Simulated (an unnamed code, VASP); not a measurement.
# Cross-check of Ge5H4 (Ge wire along [110], 15 atoms a period, H-terminated) between VASP and the unnamed code

Aim: how closely do two programs agree when they are given the same cell, functional and k mesh? The cell is taken from a series of runs on this material, whose earlier steps may have relaxed, scaled, displaced or heated it; both programs get it as it stands.

Program: the unnamed code. Level of theory: plane waves, with VASP 6.6.1 beside it; PBE. Results are calculated unless marked as measured.

## Step 1: Set-up

The cell holds 27 atoms: 15 Ge and 12 H. Its edges and angles: a = 17.241 Å, b = 17.493 Å, c = 4.092 Å, α = 90.0°, β = 90.0°, γ = 90.0°. Vacuum lies along a and b. The structure's axis is c.

## Step 2: unnamed code: single point, PBE

The unnamed code runs on its PAW soft_1 files.

With cell and atoms fixed, the geometry can't cause a difference; cores, projectors, grids and the points listed under the comparison can.

File input.yaml:

```yaml
crystal:
  lattice:
    - [17.241, 0.0, 0.0]
    - [0.0, 17.493, 0.0]
    - [0.0, 0.0, 4.092098158]
  atoms:
    - { symbol: Ge, position: [0.418623796, 0.385128716, 0.0] }
    - { symbol: H, position: [0.446689355, 0.801866753, 0.0] }
    - { symbol: Ge, position: [0.500328293, 0.269670271, 0.0] }
    - { symbol: Ge, position: [0.503125032, 0.5, 0.0] }
    - { symbol: Ge, position: [0.746560651, 0.371755039, 0.0] }
    - { symbol: H, position: [0.785942052, 0.292042562, 0.0] }
    - { symbol: H, position: [0.812040954, 0.432300832, 0.0] }
    - { symbol: H, position: [0.199166431, 0.5, 0.200966455] }
    - { symbol: Ge, position: [0.253246131, 0.5, 0.5] }
    - { symbol: H, position: [0.286418896, 0.313174428, 0.5] }
    - { symbol: H, position: [0.286418896, 0.686825572, 0.5] }
    - { symbol: Ge, position: [0.337151713, 0.386805476, 0.5] }
    - { symbol: Ge, position: [0.337151713, 0.613194524, 0.5] }
    - { symbol: Ge, position: [0.580347678, 0.269606468, 0.5] }
    - { symbol: Ge, position: [0.580347678, 0.730393532, 0.5] }
    - { symbol: Ge, position: [0.586476973, 0.5, 0.5] }
    - { symbol: H, position: [0.632769916, 0.197126581, 0.5] }
    - { symbol: H, position: [0.632769916, 0.802873419, 0.5] }
    - { symbol: Ge, position: [0.666753858, 0.382037207, 0.5] }
    - { symbol: Ge, position: [0.666753858, 0.617962793, 0.5] }
    - { symbol: H, position: [0.199166431, 0.5, 0.799033545] }
    - { symbol: Ge, position: [0.418623796, 0.614871284, 0.0] }
    - { symbol: H, position: [0.446689355, 0.198133247, 0.0] }
    - { symbol: Ge, position: [0.500328293, 0.730329729, 0.0] }
    - { symbol: Ge, position: [0.746560651, 0.628244961, 0.0] }
    - { symbol: H, position: [0.785942052, 0.707957438, 0.0] }
    - { symbol: H, position: [0.812040954, 0.567699168, 0.0] }
kpoints:
  mp_grid: { grid: [1, 1, 20] }
  band_path: { path: ["Γ", Z], npoints: 90 }
scf:
  occupations: { method: fermi_dirac, width: 0.05 }
hamiltonian:
  xc: pbe
  pseudopotentials: { kind: paw, paw: { folder: soft_1 } }
output:
  dos: { e_range: [-5, 4] }
  write_potential: true
  write_density: true
  volumetric_format: npy
```

Run with:

```
$ dft run input.yaml --threads 4 --pin off --max-ram 16384MiB --backend cpu --events-out ev --progress --plain --runs-dir out
```

Numbers of over 12 decimals in the logs are rounded to 6 here.

What it wrote:

```text
Engine: dft, aarch64-unknown-linux-gnu
Pseudopotentials: kind: paw
Pseudopotential: Ge, paw, valence charge 14, recommended cutoff 420 eV (normal), soft_1/Ge.paw
Pseudopotential: H, paw, valence charge 1, recommended cutoff 420 eV (normal), soft_1/H.paw
Functional definition: PBE
  parameter kappa = 0.804
  parameter beta = 0.066725
  exchange = pbe_x(kappa = kappa, mu = beta*pi^2/3)
  correlation = pbe_c(beta = beta)
Crystal: 27 atoms, lattice volume = 1234.164 Å³
Basis set: ecut = 420 eV, 24059 PW (Γ)
Bands: 138, of which v1, the nominal top of the filled ones, is band 111 counted from 1 (110 counted from 0)
Symmetry: 4 space group operations
Space group: Pmm2 (ITA 25), of the structure as read, at distance tolerance 1.1e-4 Å
k-points: 11 of 20
Non-local potential: Ge, projectors of the file, l = 0: 2, l = 1: 2, l = 2: 3, l = 3: 1
Non-local potential: H, projectors of the file, l = 0: 2, l = 1: 1
PAW form: soft (Blöchl's): semilocal exchange-correlation on the pseudo side does not see the compensation charge
PAW one-centre angular grid: Ge, 590 points (default); XC on 64 Gauss nodes
PAW one-centre angular grid: H, 110 points (default); XC on 64 Gauss nodes
Initial density: superposition of atomic densities (neutral atoms: chi_scale 0, normalization atom)
Initial wavefunctions: pseudopotential atomic-orbital guess
Functional: x = pbe(κ = 0.804, μ = 0.219515), c = pbe(β = 0.066725)
SCF iter   1: F=—  HF=-64615.555717 eV  |F-HF|=—  |Δ(HF+E_count)|=         —  Δρ=3.33e-2  dr2=1.15e1  ethr=3.10e-3  ⟨swp⟩=6.9  Hψ=6153  notcnv=0  defer=18
preconditioner: auto → Resta (q_TF=auto, 2.050 Å⁻¹)  ε∞=1.5  [insulator: Δε(μ)=1.600 eV  Ē_g=21.894 eV  σ=0.050 eV  W_gap=1.00  n_scr=190 (ndim 8)  ℏωp=15.7 eV  f_vac=0.577  D(μ)=0.00/eV (n_scr^D=0)  ε∞_Penn≈1.5  vacuum switching on, ρ_ref=3.5e-2 e/Å³]
SCF iter   2: F=—  HF=-64613.031737 eV  |F-HF|=—  |Δ(HF+E_count)|=    2.52e0  Δρ=1.45e-2  dr2=2.58e0  ethr=3.10e-3  ⟨swp⟩=3.0  Hψ=2181  notcnv=0  defer=205
SCF iter   3: F=—  HF=-64613.020614 eV  |F-HF|=—  |Δ(HF+E_count)|=   1.11e-2  Δρ=5.54e-3  dr2=3.23e0  ethr=1.16e-3  ⟨swp⟩=4.0  Hψ=2591  notcnv=0  defer=209
SCF iter   4: F=—  HF=-64612.445761 eV  |F-HF|=—  |Δ(HF+E_count)|=   5.75e-1  Δρ=1.60e-3  dr2=2.48e-2  ethr=1.16e-3  ⟨swp⟩=3.7  Hψ=2050  notcnv=0  defer=199
SCF iter   5: F=—  HF=-64612.450097 eV  |F-HF|=—  |Δ(HF+E_count)|=   4.34e-3  Δρ=5.61e-4  dr2=2.22e-3  ethr=1.12e-5  ⟨swp⟩=2.6  Hψ=2148  notcnv=0  defer=199
SCF iter   6: F=—  HF=-64612.451104 eV  |F-HF|=—  |Δ(HF+E_count)|=   1.01e-3  Δρ=1.36e-4  dr2=3.41e-4  ethr=1.00e-6  ⟨swp⟩=2.0  Hψ=2537  notcnv=0  defer=199
SCF iter   7: F=—  HF=-64612.451175 eV  |F-HF|=—  |Δ(HF+E_count)|=   7.09e-5  Δρ=5.16e-5  dr2=1.74e-4  ethr=1.53e-7  ⟨swp⟩=2.0  Hψ=2537  notcnv=0  defer=199
SCF iter   8: F=—  HF=-64612.451156 eV  |F-HF|=—  |Δ(HF+E_count)|=   1.86e-5  Δρ=2.35e-5  dr2=7.21e-6  ethr=7.85e-8  ⟨swp⟩=2.0  Hψ=1546  notcnv=0  defer=199
SCF iter   9: F=—  HF=-64612.451214 eV  |F-HF|=—  |Δ(HF+E_count)|=   5.77e-5  Δρ=1.07e-5  dr2=2.10e-6  ethr=3.25e-9  ⟨swp⟩=2.0  Hψ=1835  notcnv=0  defer=199
SCF iter  10: F=—  HF=-64612.451215 eV  |F-HF|=—  |Δ(HF+E_count)|=   1.02e-6  Δρ=4.57e-6  dr2=8.56e-7  ethr=9.46e-10  ⟨swp⟩=2.0  Hψ=1711  notcnv=0  defer=199
SCF iter  11: F=-64612.451215 eV  HF=-64612.451215 eV  |F-HF|=1.20e-8  |Δ(HF+E_count)|=   3.97e-8  Δρ=1.39e-6  dr2=2.21e-8  ethr=4.50e-11  ⟨swp⟩=12.8  Hψ=6246  notcnv=0
SCF 1 converged in 11 iterations: F = -64612.451215 eV  dr2 = 2.21e-8
  greatest PAW one-centre occupation: 0.998 electrons in one spin orbital (limit 2), on the Ge atom at site 8 (counted from 0), in its partial waves of l = 2
NSCF: frozen V_eff on 91 k-points
WARN: The output density's exchange-correlation potential varies sharply where the density is thin. Do not read a vacuum level from v_tot or v_xc, or from such a field of the output density. On a cell that repeats whose density bears no net charge and no dipole along the vacuum's axis use v_es (v_loc + v_h of the components); under efield.dipole_correction with no amplitude use v_es + v_field, which holds any externa [...]
SCF converged after 11 iterations
Free energy (F): -64612.451215 eV
Harris-Foulkes:  -64612.451215 eV  (|F-HF|=1.20e-8)
Internal energy: -64612.451215 eV  (E = F + TS)
E sigma→0 (E₀):  -64612.451215 eV
Entropy (-TS):   -0.000000 eV (-0.000 meV/atom)
Fermi energy:    -0.425607 eV
--- Per-component energies (eV) ---
  E_band       = -4205.790188
  E_kinetic    = 1539.316487
  E_local      = -130347.891538  (includes V_loc(G=0)·N_el)
  E_nonlocal   = 3281.267303
  E_hartree    = 63411.621269
  E_xc         = -1171.272151
  E_vxc        = -1100.772662  (∫ρ·V_xc dr)
  E_paw        = -30218.080275  (= ΣΔE_a)
  E_vpaw       = -4400.932647  (= ΣTr[D̂ρ^β])
  E_aug_tail   = -0.010930  (compensation charges beyond the density's cutoff)
  E_ewald      = 28892.598619
  E_smearing   = -0.000000  (= −TS)
  E_closure    = 0.000000  (closes the sum)
  Σ components = -64612.451215   (vs F -64612.451215, Δ=0.00e0)
--- Band table (eV; the first three rows and the last of 11) ---
  k-point 0: bands = [... 107 lower, -2.0155, -2.0103, -1.4983, -1.2034, 0.3895, 0.4003, 0.4605, 0.5671, ... 23 higher]
  k-point 1: bands = [... 107 lower, -2.0495, -1.8698, -1.6787, -1.4258, 0.5870, 0.5932, 0.6597, 0.7541, ... 23 higher]
  k-point 2: bands = [... 107 lower, -2.1390, -1.9909, -1.8536, -1.7974, 1.0022, 1.0145, 1.1204, 1.1892, ... 23 higher]
  k-point 10: bands = [... 107 lower, -2.8954, -2.6906, -2.6097, -2.5979, 1.0300, 1.0420, 1.2768, 1.4181, ... 23 higher]
```

Run time: 5.2 min. Hardware: 4 threads of Arm Neoverse V2, shared host; peak memory 8.9 GiB.

Reading the cycles: dr2 is the Hartree energy of the density residual (eV), the measure of convergence; HF is the Harris–Foulkes estimate of the energy, which meets the free energy F at convergence.

(Continued in part 2 of 2.)

[Lines on the potential files, build, host, timing and source positions are cut from VASP's logs without a mark.]

[Logs are printed without paths, hosts, clocks, repeated set-up lines and the standing remarks that a program may print on its own settings, such as how far it seeks lower states.]

[Hosts, paths, dates, database ids (printed as entryN), source tags and the programs' standing remarks are cut or masked in the printed files.]

[VASP runs that did not converge can be left out without a line of their own.]
